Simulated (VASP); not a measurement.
# AuCl2 (P1) in VASP: a series of runs

The runs below take AuCl2 through single point, with PBE.

All numbers are computed with VASP 6.6.1; they aren't measurements. Logs are shortened: lines on timing, memory, paths and dates and some standing lists are left out, and cuts for length are marked.

## 1. The cell of the first run

The typed cell holds 6 atoms: a = 3.836 Å, b = 3.351 Å, c = 11.137 Å, α = 90.22°, β = 89.59°, γ = 90.14°.

## 2. Single point, PBE

Input file INCAR:

```
SYSTEM = AuCl2
PREC     = Accurate       ! precision mode
ENCUT    = 520            ! plane-wave cutoff, eV
EDIFF    = 1E-7           ! SCF threshold, eV
ISMEAR   = -1             ! smearing method
SIGMA    = 0.1            ! smearing width, eV
LREAL    = .False.        ! projectors in reciprocal space
LASPH    = .True.         ! aspherical terms in the spheres
NELM     = 100            ! most SCF steps
ALGO     = Normal         ! electronic algorithm
ISIF     = 2              ! what is computed and relaxed
LWAVE    = .False.        ! write WAVECAR
LCHARG   = .False.        ! write CHGCAR
GGA      = PE             ! functional
NBANDS   = 34             ! bands
```

Input file KPOINTS:

```
Automatic mesh
0
Gamma
  5 5 2
  0.5 0.5 0
```

Input file POSCAR:

```
AuCl2
1.0
    3.8356898700     -0.0047464700      0.0138532300
   -0.0041602500      3.3514259400     -0.0063946400
    0.0399961200     -0.0210590200     11.1368830800
Au Cl
2 4
Direct
    0.0696360000      0.5555940000      0.0109150000
    0.5197510000      0.0433720000      0.4935320000
    0.2226860000      0.8945840000      0.1595250000
    0.2990430000      0.5684880000      0.6160410000
    0.6721810000      0.5099330000      0.3605860000
    0.7004830000      0.0501610000      0.8486460000
```

Potentials or basis: VASP PAW PBE potentials, release 64 (Au, Cl).

On the command line:

```sh
$ cat potpaw_PBE.64/Au/POTCAR potpaw_PBE.64/Cl/POTCAR > POTCAR
$ mpirun -np 1 vasp_std > vasp.out
```

OUTCAR:

```text
SYSTEM = AuCl2
   PREC = Accurate
   ENCUT = 520
   EDIFF = 1E-7
   ISMEAR = -1
   LREAL = .False.
   LASPH = .True.
   NELM = 100
   ISIF = 2
   GGA = PE

 ion  position               nearest neighbor table
   1  0.070  0.556  0.011-   3 2.09   3 2.84   6 2.84   6 2.85
   2  0.520  0.043  0.494-   5 2.23   4 2.26   4 2.38   5 2.39
   3  0.223  0.895  0.160-   1 2.09   1 2.84
   4  0.299  0.568  0.616-   2 2.26   2 2.38
   5  0.672  0.510  0.361-   2 2.23   2 2.39
   6  0.700  0.050  0.849-   1 2.84   1 2.85

  LATTYP: Found a triclinic cell.
 ALAT       =    11.1369748096
 B/A-ratio  =     0.3444129029
 C/A-ratio  =     0.3009286346
 COS(alpha) =     0.0024856528
 COS(beta)  =     0.0038033783
 COS(gamma) =     0.0072052147

  Lattice vectors:

 A1 = (  -0.0399961200,   0.0210590200, -11.1368830800)
 A2 = (  -3.8356898700,   0.0047464700,  -0.0138532300)
 A3 = (  -0.0041602500,   3.3514259400,  -0.0063946400)

Analysis of symmetry for initial positions (statically):
=====================================================================
 Subroutine PRICEL returns:
 Original cell was already a primitive cell.

 Routine SETGRP: Setting up the symmetry group for a
 triclinic supercell.

 Subroutine GETGRP returns: Found  1 space group operations
 (whereof  1 operations were pure point group operations)
 out of a pool of  2 trial point group operations.

The static configuration has the point symmetry C_1 .

Analysis of symmetry for dynamics (positions and initial velocities):
=====================================================================
 Subroutine PRICEL returns:
 Original cell was already a primitive cell.

 Routine SETGRP: Setting up the symmetry group for a
 triclinic supercell.

 Subroutine GETGRP returns: Found  1 space group operations
 (whereof  1 operations were pure point group operations)
 out of a pool of  2 trial point group operations.

The dynamic configuration has the point symmetry C_1 .

 Subroutine INISYM returns: Found  1 space group operations
 (whereof  1 operations are pure point group operations),
 and found     1 'primitive' translations

----------------------------------------------------------------------------------------

                                     Primitive cell

  volume of cell :     143.1624

  direct lattice vectors                    reciprocal lattice vectors
     3.835689870 -0.004746470  0.013853230     0.260713072  0.000321848 -0.000935696
    -0.004160250  3.351425940 -0.006394640     0.000367199  0.298381986  0.000562899
     0.039996120 -0.021059020 11.136883080    -0.000324092  0.000170926  0.089793217

  length of vectors
     3.835717823  3.351434623 11.136974810     0.260714950  0.298382743  0.089793965

  position of ions in fractional coordinates (direct lattice)
     0.069636000  0.555594000  0.010915000
     0.519751000  0.043372000  0.493532000
     0.222686000  0.894584000  0.159525000
     0.299043000  0.568488000  0.616041000
     0.672181000  0.509933000  0.360586000
     0.700483000  0.050161000  0.848646000

  ion indices of the primitive-cell ions
   primitive index   ion index
                 1           1
                 2           2
                 3           3
                 4           4
                 5           5
                 6           6

----------------------------------------------------------------------------------------

 KPOINTS: Automatic mesh

Automatic generation of k-mesh.
 Grid dimensions read from file:
 generate k-points for:    5    5    2

 Generating k-lattice:

  Cartesian coordinates                     Fractional coordinates (reciprocal lattice)
     0.052142614  0.000064370 -0.000187139     0.200000000 -0.000000000  0.000000000
     0.000073440  0.059676397  0.000112580    -0.000000000  0.200000000 -0.000000000
    -0.000162046  0.000085463  0.044896609     0.000000000 -0.000000000  0.500000000

  Length of vectors
     0.052142990  0.059676549  0.044896982

  Shift w.r.t. Gamma in fractional coordinates (k-lattice)
     0.500000000  0.500000000  0.000000000

 Subroutine IBZKPT returns following result:
 ===========================================

 Found     26 irreducible k-points:

 Following reciprocal coordinates:
            Coordinates               Weight
  0.100000  0.100000 -0.000000      2.000000
  0.300000  0.100000  0.000000      2.000000
  0.500000  0.100000  0.000000      2.000000
 -0.300000  0.100000  0.000000      2.000000
 -0.100000  0.100000 -0.000000      2.000000
  0.100000  0.300000  0.000000      2.000000
[... 16 lines left out ...]
 -0.100000  0.300000  0.500000      2.000000
  0.100000  0.500000  0.500000      2.000000
 [... further k-points ...]
   k-points           NKPTS =     26   k-points in BZ     NKDIM =     26   number of bands    NBANDS=     34
   number of dos      NEDOS =    301   number of ions     NIONS =      6
   total plane-waves  NPLWV =  70560
   dimension x,y,z NGX =    30 NGY =   28 NGZ =   84
   dimension x,y,z NGXF=    60 NGYF=   56 NGZF=  168
   ions per type =               2   4
   NGX,Y,Z   is equivalent  to a cutoff of  13.00, 13.89, 12.54 a.u.
   NGXF,Y,Z  is equivalent  to a cutoff of  26.00, 27.78, 25.08 a.u.
 SYSTEM =  AuCl2
   PREC   = accura    normal or accurate (medium, high low for compatibility)
   ISTART =      0    job   : 0-new  1-cont  2-samecut
   ICHARG =      2    charge: 1-file 2-atom 10-const
   ISPIN  =      1    spin polarized calculation?
   LNONCOLLINEAR =      F non collinear calculations
   LSORBIT =      F    spin-orbit coupling
   LASPH  =      T    aspherical Exc in radial PAW
   ENCUT  =  520.0 eV  38.22 Ry    6.18 a.u.   7.13  6.23 20.71*2*pi/ulx,y,z
   NELM   =    100;   NELMIN=  2; NELMDL= -5     # of ELM steps
   EDIFF  = 0.1E-06   stopping-criterion for ELM
   LREAL  =      F    real-space projection
   EDIFFG = 0.1E-05   stopping-criterion for IOM
   NSW    =      0    number of steps for IOM
   IBRION =     -1    ionic relax: 0-MD 1-quasi-New 2-CG
   NFREE  =      0    steps in history (QN), initial steepest desc. (CG)
   ISIF   =      2    stress and relaxation
   ISYM   =      2    0-nonsym 1-usesym 2-fastsym
   POTIM  = 0.5000    time-step for ionic-motion
   TEBEG  =    0.0;   TEEND  =   0.0 temperature during run
   PSTRESS=    0.0 pullay stress
   NELECT =      50.0000    total number of electrons
   NUPDOWN=      -1.0000    fix difference up-down
   EMIN   =  10.00;   EMAX   =-10.00  energy-range for DOS
   EFERMI =   0.00;   METHOD = LEGACY
   ISMEAR =    -1;   SIGMA  =   0.10  broadening in eV -4-tet -1-fermi 0-gaus
   EFERMI_NEDOS =   21; number of points for ismear=-14 and -15
   IALGO  =     38    algorithm
   IMIX   =      4    mixing-type and parameters
     AMIX     =   0.40;   BMIX     =  1.00
     AMIX_MAG =   1.60;   BMIX_MAG =  1.00
  volume/ion in A,a.u.               =      23.86       161.02
  Fermi-wavevector in a.u.,A,eV,Ry     =   1.152892  2.178649 18.084311  1.329159
  Thomas-Fermi vector in A             =   2.289540
   LORBIT       =      0    0 simple, 1 ext, 2 COOP (PROOUT), +10 PAW based schemes
   GGA     = PE    functional components
   LHFCALC =     F    Hartree Fock is set to
   AEXX    =    0.0000 exact exchange contribution
   IVDW    =     0    specifies the selected vdW correction
   LEPSILON=     F    determine dielectric tensor
   LRPA    =     F    only Hartree local field effects (RPA)
 non-spin polarized calculation
  energy-cutoff  :      520.00
  volume of cell :      143.16
 maximum number of plane-waves:      3879
 NGX is ok and might be reduce to    30
   NGX = 15   NGY = 13   NGZ = 41

 number of electron      50.0000006 magnetization

 Free energy of the ion-electron system (eV)
  ---------------------------------------------------
  ext. energy  EPLUGINS =         0.00000000
  ---------------------------------------------------
  free energy    TOTEN  =       -13.12872511 eV

  energy without entropy =      -12.94445252  energy(sigma->0) =      -13.03658882

 E-fermi :   2.8819     XC(G=0):  -9.2154

 val. band max:        2.8606486245   @ k =   0.1000   0.3000   0.5000
 cond. band min:       2.9043235589   @ k =   0.5000   0.3000   0.5000
 fundamental gap:      0.0436749344
 Fermi energy:         2.8819202986

 k-point     1 :       0.1000    0.1000   -0.0000
  band No.  band energies     occupation
      1     -14.0516      2.00000
      2     -13.1939      2.00000
      3     -12.5431      2.00000
      4     -10.8968      2.00000
      5      -4.6432      2.00000
      6      -4.4517      2.00000
[... 26 lines left out ...]
     33      11.5662      0.00000
     34      11.8902      0.00000

 k-point     2 :       0.3000    0.1000    0.0000
  band No.  band energies     occupation
      1     -13.9394      2.00000
      2     -13.1546      2.00000
      3     -12.5108      2.00000
      4     -10.8256      2.00000
      5      -4.6636      2.00000
      6      -4.4619      2.00000
[... 26 lines left out ...]
     33      11.9623      0.00000
     34      12.3373      0.00000

 k-point     3 :       0.5000    0.1000    0.0000
  band No.  band energies     occupation
      1     -13.8698      2.00000
      2     -13.1274      2.00000
      3     -12.4922      2.00000
      4     -10.7788      2.00000
      5      -4.6770      2.00000
      6      -4.4895      2.00000
[... 26 lines left out ...]
     33      11.8041      0.00000
     34      12.4078      0.00000
[... 704 lines left out ...]
 k-point    23 :      -0.1000    0.3000    0.5000
  band No.  band energies     occupation
      1     -13.6080      2.00000
      2     -13.2202      2.00000
      3     -12.3796      2.00000
      4     -10.6922      2.00000
      5      -4.3802      2.00000
      6      -3.9727      2.00000
[... 26 lines left out ...]
     33      12.1653      0.00000
     34      12.4303      0.00000

 k-point    24 :       0.1000    0.5000    0.5000
  band No.  band energies     occupation
      1     -13.3578      2.00000
      2     -13.1723      2.00000
      3     -12.2709      2.00000
      4     -10.5539      2.00000
      5      -5.0717      2.00000
      6      -3.4446      2.00000
[... 26 lines left out ...]
     33      11.7939      0.00000
     34      12.1150      0.00000

 [... further k-points ...]
[... 5 lines left out ...]
  --------------------------------------------------------------------------------------
  -------------------------------------------------------------------------------------
  Total        2.1147564     10.5053169      8.8627958      1.5589164      0.6047302     -1.4027189
  in kB       23.6669354    117.5684594     99.1864650     17.4463471      6.7677347    -15.6982893
  external PRESSURE =      80.1406199 kB  Pullay stress =       0.0000000 kB

 VOLUME and BASIS-vectors are now :
 -----------------------------------------------------------------------------
  energy-cutoff  :      520.00
  volume of cell :      143.16
      direct lattice vectors                 reciprocal lattice vectors
     3.835689870 -0.004746470  0.013853230     0.260713072  0.000321848 -0.000935696
    -0.004160250  3.351425940 -0.006394640     0.000367199  0.298381986  0.000562899
     0.039996120 -0.021059020 11.136883080    -0.000324092  0.000170926  0.089793217

 POSITION                                       TOTAL-FORCE (eV/Angst)
 -----------------------------------------------------------------------------------
      0.26523      1.86147      0.11897        -2.022531     -2.381146     -3.920932
      2.01316      0.13250      5.50333        -0.259159     -0.282158      0.183087
      0.85681      2.99372      1.77398         1.051304      2.173092      2.507644
      1.16931      1.89085      6.86128        -0.610879     -0.487647      1.464958
      2.59058      1.69822      4.02186         0.875699      0.613928     -1.373434
      2.72057      0.14691      9.46065         0.965566      0.363931      1.138678
 -----------------------------------------------------------------------------------
    total drift:                               -0.000273      0.000276     -0.000088

  FREE ENERGIE OF THE ION-ELECTRON SYSTEM (eV)
  ---------------------------------------------------
  free  energy   TOTEN  =       -13.1287251092 eV

  energy  without entropy=      -12.9444525228  energy(sigma->0) =      -13.03658882
```

It took 2.4 min on 1 thread of Intel Xeon Platinum 8259CL at 2.50GHz (Skylake/Cascade Lake), shared host; peak memory 0.3 GiB.

Results:

```yaml
Free_energy: -13.1287 eV
Pressure: 8.0 GPa
Largest_force: 5.013 eV/Å
Band_gap_on_the_k_mesh: zero (bands 25 and 26 overlap by 0.20 eV)
```

Forces on the atoms (eV/Å):
```
Au  -2.023 -2.381 -3.921
Au  -0.259 -0.282  0.183
Cl   1.051  2.173  2.508
Cl  -0.611 -0.488  1.465
Cl   0.876  0.614 -1.373
Cl   0.966  0.364  1.139
```

Stress tensor (GPa, compression positive):
```
 2.37  1.74 -1.57
 1.74 11.76  0.68
-1.57  0.68  9.92
```

Levels at points of the mesh, in eV from the Fermi level:
```csv
k point,band 22,band 23,band 24,band 25,band 26,band 27,band 28,band 29
"(0.50, 0.50, 0.00)",-1.46,-1.05,-0.88,0.15,0.28,2.96,3.22,3.84
"(0.50, 0.50, 0.50)",-1.46,-1.07,-0.87,0.10,0.28,2.96,3.23,3.91
```

Caveat: the k points lie up to 0.37 Å⁻¹ apart; spin-orbit coupling is left out, which moves the levels of the heavy elements; forces of over 1 eV/Å act on the atoms, so gaps and moduli don't describe the material at rest.

(Part 1 of 2 ends here.)
